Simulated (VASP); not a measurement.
These are r2SCAN meta-GGA, VASP's PBE PAW potentials (set 64) (plane waves; VASP) values and carry that method's errors.

Input for VASP

### POSCAR
```
EuO
1
   -0.0000000000     2.3892264736     2.3892264736
    2.3892264736     0.0000000000     2.3892264736
    2.3892264736     2.3892264736     0.0000000000
Eu O
1 1
Direct
  1.0000000000   0.0000000000   1.0000000000
  0.5000000000   0.5000000000   0.5000000000
```

KPOINTS:
```
Automatic mesh
0
Gamma
8 8 8
0 0 0
```

### INCAR
```
# general
SYSTEM  = EuO
PREC    = Accurate
ENCUT   = 600
LREAL   = .False.
LASPH   = .True.

# electronic loop
EDIFF   = 1E-7
NELM    = 100
ALGO    = Normal
LMAXMIX = 6
LMIXTAU = .True.

# smearing
ISMEAR  = 0
SIGMA   = 0.05

# functional
METAGGA = R2SCAN

# ions
IBRION  = 2
NSW     = 40
ISIF    = 3
EDIFFG  = -0.01
PSTRESS = 150

# output
LWAVE   = .False.
LCHARG  = .False.
```

POTCAR, in this order: Eu_2 O (PBE.64 set). Program: vasp_std.

Output

File OSZICAR:
```
       N       E                     dE             d eps       ncg     rms          rms(c)
DAV:   1     0.806378508776E+02    0.80638E+02   -0.70945E+03   646   0.145E+03
DAV:   2    -0.359223685045E+02   -0.11656E+03   -0.10953E+03   929   0.357E+02
DAV:   3    -0.445484468332E+02   -0.86261E+01   -0.85030E+01   987   0.109E+02
DAV:   4    -0.446671037512E+02   -0.11866E+00   -0.11843E+00  1049   0.113E+01
DAV:   5    -0.446675942463E+02   -0.49050E-03   -0.49041E-03   938   0.608E-01    0.232E+01
DAV:   6    -0.399265375757E+02    0.47411E+01   -0.75462E+00   997   0.307E+01    0.192E+01
DAV:   7    -0.400190206670E+02   -0.92483E-01   -0.50235E-01   966   0.886E+00    0.113E+01
DAV:   8    -0.406350058213E+02   -0.61599E+00   -0.79932E-01   874   0.120E+01    0.152E+00
DAV:   9    -0.400782616300E+02    0.55674E+00   -0.32858E-01   968   0.872E+00    0.607E-01
DAV:  10    -0.401294331874E+02   -0.51172E-01   -0.11301E-01   946   0.377E+00    0.771E-01
DAV:  11    -0.401106749708E+02    0.18758E-01   -0.51744E-02   918   0.264E+00    0.349E-01
DAV:  12    -0.401063023482E+02    0.43726E-02   -0.84658E-03   942   0.108E+00    0.110E-01
DAV:  13    -0.401074712182E+02   -0.11689E-02   -0.69308E-04   844   0.400E-01    0.851E-02
DAV:  14    -0.401077895937E+02   -0.31838E-03   -0.70683E-04   887   0.284E-01    0.168E-02
DAV:  15    -0.401078035665E+02   -0.13973E-04   -0.36061E-05   769   0.756E-02    0.615E-03
DAV:  16    -0.401078052702E+02   -0.17036E-05   -0.57074E-06  1002   0.220E-02    0.518E-03
DAV:  17    -0.401078059552E+02   -0.68502E-06   -0.84164E-07   958   0.103E-02    0.159E-03
DAV:  18    -0.401078086523E+02   -0.26971E-05   -0.18756E-07   640   0.617E-03    0.586E-04
DAV:  19    -0.401078081417E+02    0.51067E-06   -0.33159E-08   373   0.239E-03    0.173E-04
DAV:  20    -0.401078082269E+02   -0.85246E-07   -0.55146E-09   373   0.171E-03
   1 F= -.37554033E+02 E0= -.37554033E+02  d E =-.375540E+02
```

OUTCAR:
```
------------------------ aborting loop because EDIFF is reached ----------------------------------------
  FORCE on cell =-STRESS in cart. coord.  units (eV):
  Direction    XX          YY          ZZ          XY          YZ          ZX
  --------------------------------------------------------------------------------------
  Total        2.5468773      2.5468773      2.5468773      0.0000000      0.0000000     -0.0000000
  in kB      149.5948551    149.5948551    149.5948551      0.0000000      0.0000000     -0.0000000
  external PRESSURE =      -0.4051449 kB  Pullay stress =     150.0000000 kB
  volume of cell :       27.28
      direct lattice vectors                 reciprocal lattice vectors
     0.000000000  2.389226474  2.389226474    -0.209272752  0.209272752  0.209272752
     2.389226474  0.000000000  2.389226474     0.209272752 -0.209272752  0.209272752
     2.389226474  2.389226474  0.000000000     0.209272752  0.209272752 -0.209272752
 POSITION                                       TOTAL-FORCE (eV/Angst)
 -----------------------------------------------------------------------------------
      0.00000      0.00000      0.00000        -0.000000      0.000000     -0.000000
      2.38923      2.38923      2.38923         0.000000     -0.000000      0.000000
 -----------------------------------------------------------------------------------
    total drift:                                0.000000      0.000000      0.000000
  FREE ENERGIE OF THE ION-ELECTRON SYSTEM (eV)
  ---------------------------------------------------
  free  energy   TOTEN  =       -40.1078082269 eV

  energy  without entropy=      -40.1078082269  energy(sigma->0) =      -40.10780823
  enthalpy is  TOTEN    =       -37.5540332507 eV   P V=        2.5537749762

 reached required accuracy - stopping structural energy minimisation
```
(Selected blocks of OUTCAR.)

The 4f electrons are frozen in the core of the lanthanide potential, so 4f levels, which can set the real gap, and their magnetism are missing.

The compound is EuO in the rock salt structure. It was relaxed first under an external pressure of 15 GPa.
